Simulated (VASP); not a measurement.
A run of VASP 6.6.1:

Contents of INCAR:

```
  PREC = Accurate
  ENCUT = 520
  EDIFF = 1E-7
  ISMEAR = 0
  SIGMA = 0.05
  LREAL = F
  LASPH = T
  NELM = 100
  ALGO = Normal
  ISIF = 2
  LWAVE = F
  LCHARG = F
  GGA = PE
  NBANDS = 15
```

Contents of KPOINTS:

```
Automatic mesh
0
Gamma
  4 4 4
```

Contents of POSCAR:

```
FrBr
1.0
    0.0000000000      4.2758032074      4.2758032074
    4.2758032074      0.0000000000      4.2758032074
    4.2758032074      4.2758032074      0.0000000000
Fr Br
1 1
Direct
    0.0000000000      0.0000000000      0.0000000000
    0.2500000000      0.2500000000      0.2500000000
```

Potentials or basis: VASP PAW PBE potentials, release 64 (Fr_sv, Br).

Launch:

```console
$ cat potpaw_PBE.64/Fr_sv/POTCAR potpaw_PBE.64/Br/POTCAR > POTCAR
$ mpirun -np 1 vasp_std > vasp.out
```

Hardware: 1 thread of AMD EPYC 7R13 Processor (Zen 3), with other jobs on the host.

Question: Estimate the wall time of this run.

Answer: Run time: 26 s on 1 thread of AMD EPYC 7R13 Processor (Zen 3), with other jobs on the host, peak memory 0.28 GiB. Counts: scf iterations 16, k points 8.
